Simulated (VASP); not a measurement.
# LiIrClF5 (a cell with a defect) in VASP: single point with LDA

Aim: the single point of LiIrClF5 (a cell with a defect) with LDA.

Everything below comes from runs of VASP 6.6.1. Logs are shortened: lines on timing, memory, paths and dates and some standing lists are left out, and cuts for length are marked.

## 1. Starting point

The cell holds a defect, 8 atoms: a = 5.393 Å, b = 5.468 Å, c = 5.762 Å, α = 61.34°, β = 88.91°, γ = 59.21°.

The cell was built by a generator and needn't be a form met in nature.

## 2. Single point, LDA

The input, INCAR:

```
SYSTEM = LiIrClF5
  ALGO = Fast
  EDIFF = 1E-6
  ENCUT = 520
  GGA = CA
  ISIF = 2
  ISMEAR = -1
  LASPH = .True.
  LCHARG = .False.
  LREAL = .False.
  LWAVE = .False.
  NBANDS = 37
  NELM = 100
  PREC = Accurate
  SIGMA = 0.0399
```

The input, KPOINTS:

```
Automatic mesh
0
Gamma
  4 5 4
  0.5 0.5 0
```

The input, POSCAR:

```
LiIrClF5
1.0
    2.6452650000      4.6999110000      0.0230110000
   -2.7200820000      4.7431060000      0.0217680000
   -2.6940280000      1.6186300000      4.8296860000
Li Ir F Cl
1 1 5 1
Direct
    0.5178680000      0.0027600000      0.5107050000
    0.0144320000      0.9699070000      0.0242080000
    0.2255250000      0.1604990000      0.7277880000
    0.6552630000      0.4319760000      0.8009360000
    0.7975200000      0.8261140000      0.2395800000
    0.3635410000      0.5068250000      0.2590750000
    0.0974140000      0.1882140000      0.2236300000
    0.8871030000      0.8399140000      0.7386530000
```

Potentials or basis: VASP PAW LDA potentials, release 64 (Li_sv, Ir, F, Cl).

Command:

```console
cat potpaw_LDA.64/Li_sv/POTCAR potpaw_LDA.64/Ir/POTCAR potpaw_LDA.64/F/POTCAR potpaw_LDA.64/Cl/POTCAR > POTCAR
mpirun -np 1 vasp_std > vasp.out
```

OUTCAR:

```text
SYSTEM = LiIrClF5
   EDIFF = 1E-6
   ENCUT = 520
   GGA = CA
   ISIF = 2
   ISMEAR = -1
   LASPH = .True.
   LREAL = .False.
   NELM = 100
   PREC = Accurate

 ion  position               nearest neighbor table
   1  0.518  0.003  0.511-   8 1.91   6 2.06   3 2.09
   2  0.014  0.970  0.024-   5 1.86   6 1.93   4 1.94   3 2.18   7 2.20   8 2.31
   3  0.226  0.160  0.728-   1 2.09   2 2.18
   4  0.655  0.432  0.801-   2 1.94
   5  0.798  0.826  0.240-   2 1.86
   6  0.364  0.507  0.259-   2 1.93   1 2.06
   7  0.097  0.188  0.224-   2 2.20
   8  0.887  0.840  0.739-   1 1.91   2 2.31

  LATTYP: Found a triclinic cell.
 ALAT       =     5.4677577177
 B/A-ratio  =     0.9813018963
 C/A-ratio  =     1.0486986973
 COS(alpha) =     0.0091245590
 COS(beta)  =     0.4716061128
 COS(gamma) =     0.5044431636

  Lattice vectors:

 A1 = (   2.7200820000,  -4.7431060000,  -0.0217680000)
 A2 = (   5.3653470000,  -0.0431950000,   0.0012430000)
 A3 = (   0.0260540000,  -3.1244760000,   4.8079180000)

Analysis of symmetry for initial positions (statically):
=====================================================================
 Subroutine PRICEL returns:
 Original cell was already a primitive cell.

 Routine SETGRP: Setting up the symmetry group for a
 triclinic supercell.

 Subroutine GETGRP returns: Found  1 space group operations
 (whereof  1 operations were pure point group operations)
 out of a pool of  2 trial point group operations.

The static configuration has the point symmetry C_1 .

Analysis of symmetry for dynamics (positions and initial velocities):
=====================================================================
 Subroutine PRICEL returns:
 Original cell was already a primitive cell.

 Routine SETGRP: Setting up the symmetry group for a
 triclinic supercell.

 Subroutine GETGRP returns: Found  1 space group operations
 (whereof  1 operations were pure point group operations)
 out of a pool of  2 trial point group operations.

The dynamic configuration has the point symmetry C_1 .

 Subroutine INISYM returns: Found  1 space group operations
 (whereof  1 operations are pure point group operations),
 and found     1 'primitive' translations

----------------------------------------------------------------------------------------

[... 107 lines left out ...]
   NSW    =      0    number of steps for IOM
   IBRION =     -1    ionic relax: 0-MD 1-quasi-New 2-CG
   NFREE  =      0    steps in history (QN), initial steepest desc. (CG)
   ISIF   =      2    stress and relaxation
   ISYM   =      2    0-nonsym 1-usesym 2-fastsym
   POTIM  = 0.5000    time-step for ionic-motion
   TEBEG  =    0.0;   TEEND  =   0.0 temperature during run
   PSTRESS=    0.0 pullay stress
   NELECT =      54.0000    total number of electrons
   NUPDOWN=      -1.0000    fix difference up-down
   EMIN   =  10.00;   EMAX   =-10.00  energy-range for DOS
   EFERMI =   0.00;   METHOD = LEGACY
   ISMEAR =    -1;   SIGMA  =   0.04  broadening in eV -4-tet -1-fermi 0-gaus
   EFERMI_NEDOS =   21; number of points for ismear=-14 and -15
   IALGO  =     68    algorithm
   IMIX   =      4    mixing-type and parameters
     AMIX     =   0.40;   BMIX     =  1.00
     AMIX_MAG =   1.60;   BMIX_MAG =  1.00
  volume/ion in A,a.u.               =      15.27       103.05
  Fermi-wavevector in a.u.,A,eV,Ry     =   1.247071  2.356623 21.159608  1.555187
  Thomas-Fermi vector in A             =   2.381220
   LORBIT       =      0    0 simple, 1 ext, 2 COOP (PROOUT), +10 PAW based schemes
   GGA     = CA    functional components
   LHFCALC =     F    Hartree Fock is set to
   AEXX    =    0.0000 exact exchange contribution
   IVDW    =     0    specifies the selected vdW correction
   LEPSILON=     F    determine dielectric tensor
   LRPA    =     F    only Hartree local field effects (RPA)
 non-spin polarized calculation
 RMM-DIIS sequential band-by-band and
  energy-cutoff  :      520.00
  volume of cell :      122.16
 maximum number of plane-waves:      3305
   NGX = 21   NGY = 21   NGZ = 21

 number of electron      53.9999997 magnetization

 Free energy of the ion-electron system (eV)
  ---------------------------------------------------
  ext. energy  EPLUGINS =         0.00000000
  ---------------------------------------------------
  free energy    TOTEN  =       -36.93645880 eV

  energy without entropy =      -36.86378774  energy(sigma->0) =      -36.90012327

 E-fermi :  -1.1725     XC(G=0):  -9.4247

 val. band max:       -1.1751543050   @ k =   0.1250   0.3000   0.0000
 cond. band min:      -1.1714840997   @ k =   0.3750   0.1000   0.0000
 fundamental gap:      0.0036702053
 Fermi energy:        -1.1725186816

 k-point     1 :       0.1250    0.1000    0.0000
  band No.  band energies     occupation
      1     -43.4372      2.00000
      2     -23.5498      2.00000
      3     -23.1807      2.00000
      4     -22.6949      2.00000
      5     -21.6528      2.00000
      6     -21.5153      2.00000
[... 949 lines left out ...]
     36      10.3836      0.00000
     37      10.9872      0.00000

 [... further k-points ...]

------------------------ aborting loop because EDIFF is reached ----------------------------------------

  FORCE on cell =-STRESS in cart. coord.  units (eV):
  Direction    XX          YY          ZZ          XY          YZ          ZX
  --------------------------------------------------------------------------------------
  -------------------------------------------------------------------------------------
  Total       -6.8344776     -8.5352150     -7.0443792      3.8737155      1.7521675      2.2556636
  in kB      -89.6337804   -111.9388529    -92.3866274     50.8035558     22.9795754     29.5828975
  external PRESSURE =     -97.9864202 kB  Pullay stress =       0.0000000 kB

 VOLUME and BASIS-vectors are now :
 -----------------------------------------------------------------------------
  energy-cutoff  :      520.00
  volume of cell :      122.16
      direct lattice vectors                 reciprocal lattice vectors
     2.645265000  4.699911000  0.023011000     0.187227237  0.107056659  0.068557314
    -2.720082000  4.743106000  0.021768000    -0.185503081  0.105086306 -0.138693560
    -2.694028000  1.618630000  4.829686000    -0.000055957 -0.000983708  0.207351267

 POSITION                                       TOTAL-FORCE (eV/Angst)
 -----------------------------------------------------------------------------------
     -0.01346      3.27367      2.47852        -1.754970     -2.332969     -1.761621
     -2.66527      4.70738      0.13836         0.026550      2.727782     -2.995627
     -1.80068      2.99923      3.52367        -0.766719     -1.770317      2.143143
     -1.59941      6.42500      3.89275         1.012803      0.059525      0.611038
     -0.78288      8.05441      1.19343        -0.625837      0.136459      0.673416
     -1.11490      4.53188      1.27065        -0.607132      0.318187     -0.562569
     -0.85674      1.71253      1.08640         1.567185     -2.226219     -0.686116
     -1.92796      9.34871      3.60616         1.148120      3.087552      2.578335
 -----------------------------------------------------------------------------------
    total drift:                               -0.000075     -0.000149      0.000223

  FREE ENERGIE OF THE ION-ELECTRON SYSTEM (eV)
  ---------------------------------------------------
  free  energy   TOTEN  =       -36.9364588022 eV

  energy  without entropy=      -36.8637877430  energy(sigma->0) =      -36.90012327
```

Run time: 3.7 min. Hardware: 1 thread of Intel Xeon Platinum 8488C (Sapphire Rapids), shared host; peak memory 0.32 GiB.

Results:

* Free energy: -36.9365 eV
* Largest force: 4.183 eV/Å
* Band gap on the k mesh: none (metal or under the smearing width)

Forces on the atoms (eV/Å):
```
Li  -1.755 -2.333 -1.762
Ir   0.027  2.728 -2.996
F   -0.767 -1.770  2.143
F    1.013  0.060  0.611
F   -0.626  0.136  0.673
F   -0.607  0.318 -0.563
F    1.567 -2.226 -0.686
Cl   1.148  3.088  2.578
```

Caveat: the cutoff is under 1.25 times the usual one of these potentials, so pressure, stress and relaxed cells hold a basis-set (Pulay) error. The run has no spin-orbit coupling, so splittings on Ir are missing.
